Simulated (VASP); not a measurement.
VASP ran on this input.

File POSCAR:
```
FeO
1
    4.4132563010     2.4733426659     2.4733426659
    2.4733426659     4.4132563010     2.4733426659
    2.4733426659     2.4733426659     4.4132563010
Fe O
2 2
Direct
  0.0000000000   0.0000000000   0.0000000000
  0.5000000000   0.5000000000   0.5000000000
  0.2500000000   0.2500000000   0.2500000000
  0.7500000000   0.7500000000   0.7500000000
```

**KPOINTS**
```
Automatic mesh
0
Gamma
14 14 14
0 0 0
```

INCAR:
```
ALGO  =  Normal
EDIFF  =  1E-7
ENCUT  =  520
ISIF  =  2
ISMEAR  =  -5
ISPIN  =  2
LASPH  =  T
LCHARG  =  T
LMAXMIX  =  4
LORBIT  =  11
LREAL  =  F
LWAVE  =  F
MAGMOM  =  3.2 -3.2 0.0 0.0
NEDOS  =  601
NELM  =  100
PREC  =  Accurate
SYSTEM  =  FeO
```

POTCAR, in this order: Fe O (LDA.64 set). Program: vasp_std.

### Question
Write an equivalent input for the unnamed code.

### Answer
One equivalent input (not run):
Unnamed-code input:
```yaml
crystal:
  lattice:
    - [4.4132563, 2.4733427, 2.4733427]
    - [2.4733427, 4.4132563, 2.4733427]
    - [2.4733427, 2.4733427, 4.4132563]
  atoms:
    - { symbol: Fe, position: [0.0000000, 0.0000000, 0.0000000], spin: 3.2 }
    - { symbol: Fe, position: [0.5000000, 0.5000000, 0.5000000], spin: -3.2 }
    - { symbol: O, position: [0.2500000, 0.2500000, 0.2500000] }
    - { symbol: O, position: [0.7500000, 0.7500000, 0.7500000] }
kpoints:
  mp_grid: { grid: [14, 14, 14] }
hamiltonian:
  xc: lda
  pseudopotentials: { kind: paw }
magnetization: { spin_polarized: true }
scf:
  occupations: { method: tetrahedron }
  max_iter: 100
output: { forces: true, stress: true, eigenvalues: true }
```
What does not carry over: each code has its own PAW files, so the cut-off isn't converted (ENCUT is set for VASP's; basis.ecutwfc is left out, and the unnamed code then takes the one that its files recommend); the unnamed code stops its SCF on the density residual and VASP on the energy change (EDIFF); the unnamed code's lda is the Perdew-Wang form, while the LDA potentials of VASP carry Perdew-Zunger's.

The compound is FeO in the rock salt, AFM-II order structure. It was relaxed first, which changed the volume by -13 %.
